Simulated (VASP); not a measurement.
Here is the system:

```yaml
crystal:
  lattice:
    - [4.80128, 0.00000, 0.00000]
    - [0.00000, 4.80128, 0.00000]
    - [0.00000, 0.00000, 3.18723]
  atoms:
    - { symbol: Zn, position: [0.00000, 0.00000, 0.00000] }
    - { symbol: Zn, position: [0.50000, 0.50000, 0.50000] }
    - { symbol: F, position: [0.30417, 0.30417, 0.00000] }
    - { symbol: F, position: [0.80417, 0.19583, 0.50000] }
    - { symbol: F, position: [0.19583, 0.80417, 0.50000] }
    - { symbol: F, position: [0.69583, 0.69583, 0.00000] }
```

The numbers are results of PBE GGA, VASP's PBE PAW potentials (set 64) (plane waves; VASP), not measurements. Settings: 520 eV cut-off, 6×6×9 Γ-centred mesh, Gaussian smearing of 0.010 eV, potentials Zn F.

**Question.** Estimate the energy per atom (σ→0), band gap (on the k-mesh) with the smallest direct gap where there is one.

**Answer.** 
| Quantity | Value |
|---|---|
| band gap (on the k-mesh) | 3.43 eV |
| smallest direct gap (on the k-mesh) | 3.43 eV |
| energy per atom (σ→0) | -3.874 eV/atom |

Total energies compare only between runs with the same potentials, cut-off and functional.

The compound is ZnF2 in the rutile structure. It was relaxed first, which changed the volume by +6 %.
